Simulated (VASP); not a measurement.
# Driving VASP from ASE on CdF2, part 3 of 4

Do ASE scripts that read CdF2 from different structure formats give one answer, and do several routes find one equilibrium volume? All runs use r2SCAN. Left out of this account: 1 further run (fields: a reference on another mesh). The start is a cell from a database of measured crystal structures.

VASP 6.6.1; r2SCAN; plane waves and PAW (Cd, F).

So far. Step 2 (Total energy, forces and stress (r2SCAN, through ASE)): The pressure is 1.01 GPa and the largest force 0.000 eV/Å, so the cell is not at a minimum at these settings. Step 3 (Self-consistent run (r2SCAN, through ASE)): The energy lies -0.07 meV an atom from the first script, since this cell and mesh sample the zone at other points.

## Step 4: Relaxing cell and atoms (r2SCAN, through ASE)

System of this step: CdF2. Symmetry: Fm-3m, No. 225, cubic system. Conventional cell: a = 5.388 Å, b = 5.388 Å, c = 5.388 Å, α = 90.00°, β = 90.00°, γ = 90.00°. Nearest to Cd lie 8 F at 2.33 Å. Nearest to F lie 4 Cd at 2.33 Å. Farther neighbours and most contacts between anions are not listed.

The start need not lie at this functional's minimum. ISIF = 3 frees volume, shape and positions, and EDIFFG sets the threshold on forces and stress at which the search stops.

run.py

```python
import numpy as np
from ase.calculators.vasp import Vasp
from ase import Atoms

atoms = Atoms(['Cd', 'F', 'F'],
              cell=[[0.0, 2.694, 2.694], [2.694, 0.0, 2.694], [2.694, 2.694, 0.0]],
              scaled_positions=[[0.0, 0.0, 0.0], [0.25, 0.25, 0.25], [0.75, 0.75, 0.75]],
              pbc=True)

calc = Vasp(
    xc='r2scan',
    pp='PBE',
    prec='Accurate',
    encut=520,
    ediff=1e-06,
    nelm=100,
    ismear=-1,
    sigma=0.05,
    lreal=False,
    algo='Normal',
    lasph=True,
    nbands=19,
    lorbit=11,
    lwave=False,
    lcharg=False,
    kpar=4,
    ibrion=2,
    nsw=60,
    isif=3,
    ediffg=-0.01,
    pp_version='64',
    setups={'Cd': '', 'F': ''},
    kpts=(8, 8, 8),
    gamma=True,
    txt='vasp.out',
)
atoms.calc = calc

print("energy (eV):", round(atoms.get_potential_energy(), 6))
print("Fermi level (eV):", round(calc.get_fermi_level(), 4))
print("forces (eV/A):")
print(np.round(atoms.get_forces(), 4))
print("stress (GPa, Voigt, tension positive):", np.round(atoms.get_stress() * 160.21766, 3))
print("cell (A, degrees):", np.round(atoms.cell.cellpar(), 4))
print("volume (A^3):", round(atoms.get_volume(), 4))
print("positions:")
print(np.round(atoms.get_scaled_positions(), 5))
```

Potentials, in the order of the species: Cd and F (PBE family, release 64).

Launch:

```sh
export ASE_VASP_COMMAND="mpirun -np 4 vasp_std"
python run.py
```

The log of the run:

```text
energy (eV): -33.720344
Fermi level (eV): -0.8798
forces (eV/A):
[[ 0. -0. -0.]
 [ 0.  0.  0.]
 [-0. -0. -0.]]
stress (GPa, Voigt, tension positive): [ 0.002  0.002  0.002 -0.     0.     0.   ]
cell (A, degrees): [ 3.8207  3.8207  3.8207 60.     60.     60.    ]
volume (A^3): 39.4383
positions:
[[0.   0.   0.  ]
 [0.25 0.25 0.25]
 [0.75 0.75 0.75]]
```

Elapsed: 88 s, on 4 MPI ranks of Intel Xeon Platinum 8375C at 2.90GHz (Ice Lake), shared host; peak memory 0.67 GiB; 5.7 min of CPU time.

The INCAR that ASE wrote:

```
ENCUT = 520.000000
SIGMA = 0.050000
EDIFF = 1.00e-06
EDIFFG = -1.00e-02
ALGO = Normal
METAGGA = R2SCAN
PREC = Accurate
IBRION = 2
ISIF = 3
ISMEAR = -1
KPAR = 4
LORBIT = 11
NBANDS = 19
NELM = 100
NSW = 60
LASPH = .TRUE.
LCHARG = .FALSE.
LWAVE = .FALSE.
LREAL = .FALSE.
```

ASE turned this into the KPOINTS:

```
KPOINTS created by Atomic Simulation Environment
0
Gamma
8 8 8
0 0 0
```

vasp.out:

```text
[banner, memory and clock lines left out]
running    4 mpi-ranks, on    1 nodes
 distrk:  each k-point on    1 cores,    4 groups
 distr:  one band on    1 cores,    1 groups

 POSCAR found type information on POSCAR CdF
 POSCAR found :  2 types and       3 ions
 [... a notice as in an earlier step ...]

 LDA part: xc-table for (None), standard interpolation
 POSCAR, INCAR and KPOINTS ok, starting setup
 FFT: planning ... GRIDC
 FFT: planning ... GRID_SOFT
 FFT: planning ... GRID
 WAVECAR not read
 entering main loop
       N       E                     dE             d eps       ncg     rms          rms(c)
[... 16 cycles as in an earlier step ...]
   1 F= -.33719294E+02 E0= -.33719294E+02  d E =-.337193E+02
 curvature:   0.00 expect dE= 0.000E+00 dE for cont linesearch  0.000E+00
 trial: gam= 0.00000 g(F)=  0.886E-47 g(S)=  0.295E-02 ort = 0.000E+00 (trialstep = 0.100E+01)
 search vector abs. value=  0.295E-02
 bond charge predicted
       N       E                     dE             d eps       ncg     rms          rms(c)
DAV:   1    -0.337583558566E+02   -0.39062E-01   -0.77777E-01  1162   0.102E+01    0.153E+00
DAV:   2    -0.337231808827E+02    0.35175E-01   -0.10901E-01  1150   0.313E+00    0.372E-01
DAV:   3    -0.337206219072E+02    0.25590E-02   -0.49247E-03  1126   0.126E+00    0.353E-01
DAV:   4    -0.337202486781E+02    0.37323E-03   -0.73468E-04  1228   0.403E-01    0.238E-01
DAV:   5    -0.337201861879E+02    0.62490E-04   -0.20846E-04  1102   0.167E-01    0.344E-02
DAV:   6    -0.337201816683E+02    0.45196E-05   -0.12030E-05  1176   0.686E-02    0.116E-02
DAV:   7    -0.337201824795E+02   -0.81123E-06   -0.58781E-06  1109   0.405E-02
   2 F= -.33720182E+02 E0= -.33720182E+02  d E =-.888521E-03
 trial-energy change:   -0.000889  1 .order   -0.000885   -0.002947    0.001177
 step:   0.7147(harm=  0.7147)  dis= 0.00000  next Energy=   -33.720347 (dE=-0.105E-02)
 bond charge predicted
       N       E                     dE             d eps       ncg     rms          rms(c)
DAV:   1    -0.337234624598E+02   -0.32808E-02   -0.63087E-02  1165   0.289E+00    0.432E-01
DAV:   2    -0.337205842232E+02    0.28782E-02   -0.88878E-03  1156   0.894E-01    0.104E-01
DAV:   3    -0.337203776327E+02    0.20659E-03   -0.40349E-04  1132   0.369E-01    0.968E-02
DAV:   4    -0.337203486475E+02    0.28985E-04   -0.61768E-05  1217   0.116E-01    0.662E-02
DAV:   5    -0.337203451649E+02    0.34826E-05   -0.17852E-05  1102   0.499E-02    0.106E-02
DAV:   6    -0.337203444059E+02    0.75901E-06   -0.10616E-06   571   0.215E-02
   3 F= -.33720344E+02 E0= -.33720344E+02  d E =-.105045E-02
 curvature:  -0.36 expect dE=-0.452E-08 dE for cont linesearch -0.452E-08
 trial: gam= 0.00000 g(F)=  0.967E-46 g(S)=  0.127E-07 ort =-0.611E-05 (trialstep = 0.943E+00)
 search vector abs. value=  0.128E-07
 reached required accuracy - stopping structural energy minimisation
```

OUTCAR, selected parts (step 4):

```text
The static configuration has the point symmetry O_h .

 Found     29 irreducible k-points:

   NELECT =      26.0000    total number of electrons

 E-fermi :  -0.8798

 k-point     1 :       0.0000    0.0000    0.0000
  band No.  band energies     occupation
    ...
      9      -2.8983      2.00000
     10      -2.8983      2.00000
     11      -2.4456      2.00000
     12      -2.4456      2.00000
     13      -2.4456      2.00000
     14       1.7883      0.00000
     15      11.6353      0.00000
     16      11.6353      0.00000
     17      11.6354      0.00000
     18      15.9095      0.00000
    ...

 k-point     2 :       0.1250    0.0000    0.0000
  band No.  band energies     occupation
    ...
      9      -3.0037      2.00000
     10      -3.0037      2.00000
     11      -2.5391      2.00000
     12      -2.4315      2.00000
     13      -2.4315      2.00000
     14       2.3463      0.00000
     15      10.8107      0.00000
     16      11.8760      0.00000
     17      11.8760      0.00000
     18      17.0511      0.00000
    ...

  Total       -0.0005122     -0.0005122     -0.0005122     -0.0000000      0.0000000     -0.0000000
  in kB       -0.0208099     -0.0208099     -0.0208099     -0.0000000      0.0000000     -0.0000000
  external PRESSURE =      -0.0208099 kB  Pullay stress =       0.0000000 kB

  energy-cutoff  :      520.00
  volume of cell :       39.44
      direct lattice vectors                 reciprocal lattice vectors
     0.000000000  2.701652425  2.701652425    -0.185071919  0.185071919  0.185071919
     2.701652425  0.000000000  2.701652425     0.185071919 -0.185071919  0.185071919
     2.701652425  2.701652425 -0.000000000     0.185071919  0.185071919 -0.185071919

 POSITION                                       TOTAL-FORCE (eV/Angst)
 -----------------------------------------------------------------------------------
      0.00000      0.00000      0.00000         0.000000     -0.000000     -0.000000
      1.35083      1.35083      1.35083         0.000000      0.000000      0.000000
      4.05248      4.05248      4.05248        -0.000000     -0.000000     -0.000000
 -----------------------------------------------------------------------------------
    total drift:                                0.000000      0.000000      0.000000

  FREE ENERGIE OF THE ION-ELECTRON SYSTEM (eV)
  ---------------------------------------------------
  free  energy   TOTEN  =       -33.7203444059 eV

  energy  without entropy=      -33.7203444058  energy(sigma->0) =      -33.72034441

 reached required accuracy - stopping structural energy minimisation

 total charge
# of ion       s       p       d       tot
------------------------------------------
    1        0.206   0.179   9.704  10.089
    2        1.743   4.371   0.000   6.114
    3        1.743   4.371   0.000   6.114
--------------------------------------------------
tot          3.692   8.922   9.704  22.317

[... 7 parts as in an earlier step ...]

[... 5 further parts left out ...]
```

CONTCAR:

```
Cd F
   1.00000000000000
     0.0000000000000000    2.7016524250361935    2.7016524250361935
     2.7016524250361935    0.0000000000000000    2.7016524250361935
     2.7016524250361935    2.7016524250361935   -0.0000000000000000
  Cd              F
     1     2
Direct
     0.0000000000000000    0.0000000000000000    0.0000000000000000
     0.2500000000000000    0.2500000000000000    0.2500000000000000
     0.7500000000000000    0.7500000000000000    0.7500000000000000
```

The run keeps the 48 symmetry operations of its start, so it cannot find a distortion of lower symmetry.

The steps of the relaxation:

```tsv
step	energy less that of the first step (eV)	largest force (eV/Å)	pressure (GPa)	volume (Å³)
1	0.0000	0.0000	1.01	39.10
2	-0.0009	0.0000	-0.40	39.57
3	-0.0010	0.0000	0.00	39.44
```

```tsv
conventional cell, symmetrised	before	after	change
a (Å)	5.388	5.403	+0.3 %
b (Å)	5.388	5.403	+0.3 %
c (Å)	5.388	5.403	+0.3 %
volume (Å³/atom)	13.03	13.15	+0.9 %
```

Final coordinates:

```cif
data_structure
_symmetry_space_group_name_H-M 'P 1'
_symmetry_Int_Tables_number 1
_cell_length_a 3.8207
_cell_length_b 3.8207
_cell_length_c 3.8207
_cell_angle_alpha 60.000
_cell_angle_beta 60.000
_cell_angle_gamma 60.000
_cell_volume 39.44
loop_
_atom_site_label
_atom_site_type_symbol
_atom_site_fract_x
_atom_site_fract_y
_atom_site_fract_z
_atom_site_occupancy
Cd1 Cd 0.00000 0.00000 0.00000 1
F2 F 0.25000 0.25000 0.25000 1
F3 F 0.75000 0.75000 0.75000 1
```

Numbers from this step:

```
electrons                       : 26
bands                           : 19
irreducible k points            : 29
free energy (TOTEN)             : -33.72 eV
Fermi energy                    : -0.8798 eV
pressure                        : -0.002081 GPa
valence top at k                : -0.25, 0.5, 0.25
SCF cycles over all ionic steps : 29
gap on the k-mesh               : 3.720 eV
least direct gap on the k-mesh  : 4.234 eV
```

It ends with forces that vanish by symmetry and a pressure of 0.00 GPa.

## Step 5: Equation of state by an ASE loop (r2SCAN)

An ASE loop scales the volume and fits the energies, which gives the bulk modulus from energies alone.

run.py

```python
import numpy as np
from ase.calculators.vasp import Vasp
from ase.io import read
from ase.eos import EquationOfState
from ase.units import GPa

atoms = read('structure.vasp')

calc = Vasp(
    xc='r2scan',
    pp='PBE',
    prec='Accurate',
    encut=520,
    ediff=1e-06,
    nelm=100,
    ismear=-1,
    sigma=0.05,
    lreal=False,
    algo='Normal',
    lasph=True,
    nbands=19,
    lorbit=11,
    lwave=False,
    lcharg=False,
    kpar=4,
    isif=2,
    pp_version='64',
    setups={'Cd': '', 'F': ''},
    kpts=(8, 8, 8),
    gamma=True,
    txt='vasp.out',
)
atoms.calc = calc

cell, volumes, energies = atoms.get_cell(), [], []
for x in [0.94, 0.96, 0.98, 1.0, 1.02, 1.04, 1.06]:
    atoms.set_cell(cell * x ** (1 / 3), scale_atoms=True)
    volumes.append(atoms.get_volume())
    energies.append(atoms.get_potential_energy())
    print(f"{x:.2f}  V = {volumes[-1]:.4f} A^3  E = {energies[-1]:.6f} eV")
v0, e0, b0 = EquationOfState(volumes, energies, eos="birchmurnaghan").fit()
print(f"V0 = {v0:.4f} A^3  E0 = {e0:.6f} eV  B0 = {b0 / GPa:.2f} GPa")
```

structure.vasp

```
CdF2
1.0
    0.0000000000      2.6940000000      2.6940000000
    2.6940000000      0.0000000000      2.6940000000
    2.6940000000      2.6940000000      0.0000000000
Cd F
1 2
Direct
    0.0000000000      0.0000000000      0.0000000000
    0.2500000000      0.2500000000      0.2500000000
    0.7500000000      0.7500000000      0.7500000000
```

The log of the run:

```text
0.94  V = 36.7579 A^3  E = -33.640232 eV
0.96  V = 37.5400 A^3  E = -33.680731 eV
0.98  V = 38.3221 A^3  E = -33.706524 eV
1.00  V = 39.1041 A^3  E = -33.719294 eV
1.02  V = 39.8862 A^3  E = -33.720070 eV
1.04  V = 40.6683 A^3  E = -33.710664 eV
1.06  V = 41.4504 A^3  E = -33.691993 eV
V0 = 39.5590 A^3  E0 = -33.721072 eV  B0 = 113.03 GPa
```

Elapsed: 5.2 min, on 4 MPI ranks; peak memory 0.69 GiB.

ASE turned this into the INCAR:

```
ENCUT = 520.000000
SIGMA = 0.050000
EDIFF = 1.00e-06
ALGO = Normal
METAGGA = R2SCAN
PREC = Accurate
ISIF = 2
ISMEAR = -1
KPAR = 4
LORBIT = 11
NBANDS = 19
NELM = 100
LASPH = .TRUE.
LCHARG = .FALSE.
LWAVE = .FALSE.
LREAL = .FALSE.
```

ASE turned this into the KPOINTS:

```
KPOINTS created by Atomic Simulation Environment
0
Gamma
8 8 8
0 0 0
```

vasp.out (the last of its runs):

```text
[banner, memory and clock lines left out]
running    4 mpi-ranks, on    1 nodes
 distrk:  each k-point on    1 cores,    4 groups
 distr:  one band on    1 cores,    1 groups

 POSCAR found type information on POSCAR CdF
 POSCAR found :  2 types and       3 ions
 [... a notice as in an earlier step ...]

 LDA part: xc-table for (None), standard interpolation
 POSCAR, INCAR and KPOINTS ok, starting setup
 FFT: planning ... GRIDC
 FFT: planning ... GRID_SOFT
 FFT: planning ... GRID
 WAVECAR not read
 WARNING: random wavefunctions but no delay for mixing, default for NELMDL
 entering main loop
       N       E                     dE             d eps       ncg     rms          rms(c)
DAV:   1     0.171265603851E+03    0.17127E+03   -0.15762E+04  1134   0.140E+03
DAV:   2    -0.342982426694E+02   -0.20556E+03   -0.19732E+03  1182   0.360E+02
DAV:   3    -0.432152065783E+02   -0.89170E+01   -0.88880E+01  1239   0.827E+01
DAV:   4    -0.432531320063E+02   -0.37925E-01   -0.37922E-01  1185   0.555E+00
DAV:   5    -0.432532580519E+02   -0.12605E-03   -0.12605E-03  1231   0.302E-01    0.799E+00
DAV:   6    -0.336343284730E+02    0.96189E+01   -0.44047E+00  1147   0.462E+01    0.875E+00
DAV:   7    -0.336664542994E+02   -0.32126E-01   -0.14976E+00  1141   0.109E+01    0.469E+00
DAV:   8    -0.336977280181E+02   -0.31274E-01   -0.19651E-01  1173   0.578E+00    0.164E+00
DAV:   9    -0.336909172506E+02    0.68108E-02   -0.76536E-02  1120   0.279E+00    0.294E-01
DAV:  10    -0.336920912710E+02   -0.11740E-02   -0.75474E-03  1141   0.819E-01    0.298E-01
DAV:  11    -0.336920632918E+02    0.27979E-04   -0.25688E-03  1141   0.480E-01    0.135E-01
DAV:  12    -0.336920116515E+02    0.51640E-04   -0.15405E-04  1171   0.213E-01    0.371E-02
DAV:  13    -0.336919993518E+02    0.12300E-04   -0.26533E-05  1180   0.550E-02    0.188E-02
DAV:  14    -0.336919950700E+02    0.42818E-05   -0.45559E-05  1135   0.621E-02    0.151E-02
DAV:  15    -0.336919938000E+02    0.12700E-05   -0.14916E-06   857   0.108E-02    0.705E-03
DAV:  16    -0.336919934912E+02    0.30883E-06   -0.11359E-06   656   0.995E-03
   1 F= -.33691993E+02 E0= -.33691993E+02  d E =-.184003E-10
```

From OUTCAR (step 5):

```text
   ENCUT  =  520.0 eV  38.22 Ry    6.18 a.u.   7.22  7.22  7.22*2*pi/ulx,y,z

   NELECT =      26.0000    total number of electrons

 E-fermi :  -1.1425

 k-point     1 :       0.0000    0.0000    0.0000
  band No.  band energies     occupation
    ...
      9      -3.1287      2.00000
     10      -3.1287      2.00000
     11      -2.8559      2.00000
     12      -2.8559      2.00000
     13      -2.8559      2.00000
     14       1.2570      0.00000
     15      11.0241      0.00000
     16      11.0241      0.00000
     17      11.0241      0.00000
     18      15.0891      0.00000
    ...

  Total       -1.3006347     -1.3006347     -1.3006347      0.0000000      0.0000000     -0.0000000
  in kB      -50.2732869    -50.2732869    -50.2732869      0.0000000      0.0000000     -0.0000000
  external PRESSURE =     -50.2732869 kB  Pullay stress =       0.0000000 kB

 POSITION                                       TOTAL-FORCE (eV/Angst)
 -----------------------------------------------------------------------------------
      0.00000      0.00000      0.00000        -0.000000     -0.000000     -0.000000
      1.37342      1.37342      1.37342        -0.000000     -0.000000     -0.000000
      4.12026      4.12026      4.12026         0.000000      0.000000      0.000000
 -----------------------------------------------------------------------------------
    total drift:                                0.000000     -0.000000      0.000000

  FREE ENERGIE OF THE ION-ELECTRON SYSTEM (eV)
  ---------------------------------------------------
  free  energy   TOTEN  =       -33.6919934912 eV

  energy  without entropy=      -33.6919934912  energy(sigma->0) =      -33.69199349

[... 3 parts as in an earlier step ...]

[... 13 further parts left out ...]
```

This step gave:

```yaml
bulk_modulus: 113.0 GPa
equilibrium_volume_of_the_fit: 13.19 Å³/atom
```

The fitted volume lies +0.31 % from the relaxed one.

[end of part 3 of 4]

[Lines on the potential files, build, host, timing and source positions are cut from VASP's logs without a mark.]

[Logs are printed without paths, hosts, clocks, repeated set-up lines and the standing remarks that a program may print on its own settings, such as how far it seeks lower states.]

[Hosts, paths, dates, database ids (printed as entryN), source tags and the programs' standing remarks are cut or masked in the printed files.]

[A measured line is paired with the nearest computed mode of its activity, which favours agreement.]

[In band tables of VASP the shares of atoms and orbitals are scaled to a sum of 1 inside the atoms' spheres.]
